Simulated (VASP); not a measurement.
A periodic (110) film of InAs (zinc blende) under biaxial in-plane strain, normal axis and ions relaxed with LDA. Gaps from mBJ in VASP (PAW), over mesh and path in the film cell's folded zone.

Unless said otherwise, spin-orbit coupling is left out, though it shifts the bands of the heavy elements here.

```csv
strain (%),gap (eV)
-1,0.778
+0,0.750
+1,0.619
```

Take the slope on the side of compression and predict the gap at -2 %.

The slope is -0.028 eV per cent, which gives 0.750 + (-0.028)(-2) = 0.81 eV. The run gave 0.77 eV, -0.04 eV from the line.

Runs of the series that failed, ran out of time, didn't relax or are held back are left out.

The compound is InAs in the zinc blende structure.
